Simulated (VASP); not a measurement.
Method: PBE GGA, VASP's PBE PAW potentials (set 64) (plane waves; VASP).

Input for VASP

### POSCAR
```
MnSi
1
    4.5591370000     0.0000000000     0.0000000000
    0.0000000000     4.5591370000     0.0000000000
    0.0000000000     0.0000000000     4.5591370000
Mn Si
4 4
Direct
  0.3635400000   0.1364600000   0.8635400000
  0.1364600000   0.8635400000   0.3635400000
  0.8635400000   0.3635400000   0.1364600000
  0.6364600000   0.6364600000   0.6364600000
  0.6542200000   0.8457800000   0.1542200000
  0.8457800000   0.1542200000   0.6542200000
  0.1542200000   0.6542200000   0.8457800000
  0.3457800000   0.3457800000   0.3457800000
```

File KPOINTS:
```
Automatic mesh
0
Gamma
2 2 2
0 0 0
```

### INCAR
```
! general
SYSTEM  = MnSi
PREC    = Accurate
ENCUT   = 300
LREAL   = .False.
LASPH   = .True.

! electronic loop
EDIFF   = 1E-6
NELM    = 100
ALGO    = Normal
LMAXMIX = 4

! smearing
ISMEAR  = -1
SIGMA   = 0.1

! functional
GGA     = PE

! spin
ISPIN   = 2

! ions
ISIF    = 2

! output
LWAVE   = .False.
LCHARG  = .False.
LORBIT  = 11
```

POTCAR, in this order: Mn_pv Si (PBE.64 set). Program: vasp_std. The INCAR's line for the spin-polarised start is left out here.

At this cut-off the stress carries a Pulay error, which pulls relaxed volumes low. Gaps are read on the run's mesh, which can miss a band edge. The run has a spin-polarised start. Other spin orders were not tried in this run.

Problem. What does the run give for the energy per atom (σ→0), cell moment, pressure, largest force, band gap (on the k-mesh)?

Solution. 
| Item | Value |
|---|---|
| energy per atom (σ→0) | -7.697 eV/atom |
| cell moment | 3.42 μB |
| band gap (on the k-mesh) | none (metal, semimetal or under 0.01 eV) |
| pressure | -6.69 GPa |
| largest force | 0.112 eV/Å |

**OSZICAR**
```
...
DAV:   8    -0.616541847440E+02    0.68024E-01   -0.21271E+00   840   0.846E+00    0.360E+00
DAV:   9    -0.616503176913E+02    0.38671E-02   -0.31996E-01   896   0.349E+00    0.173E+00
DAV:  10    -0.616537196955E+02   -0.34020E-02   -0.22785E-02   840   0.105E+00    0.804E-01
DAV:  11    -0.616547243600E+02   -0.10047E-02   -0.73011E-03   832   0.440E-01    0.206E-01
DAV:  12    -0.616548465761E+02   -0.12222E-03   -0.59598E-04   840   0.159E-01    0.957E-02
DAV:  13    -0.616549142158E+02   -0.67640E-04   -0.79455E-05   864   0.682E-02    0.411E-02
DAV:  14    -0.616549137042E+02    0.51163E-06   -0.81445E-06   776   0.203E-02
   1 F= -.61654914E+02 E0= -.61574138E+02  d E =-.161551E+00  mag=     3.4162
```

The structure comes from a computed database's MnSi entry; how it stands against other phases isn't given here. The cell was not relaxed at this level. The k-mesh is coarse (spacing up to 0.69 per Å, 2π included), so the numbers may not be converged in it. The run is one of a series of settings (KPOINTS 2×2×2 Γ-centred mesh against the base run), some of them coarse on purpose.
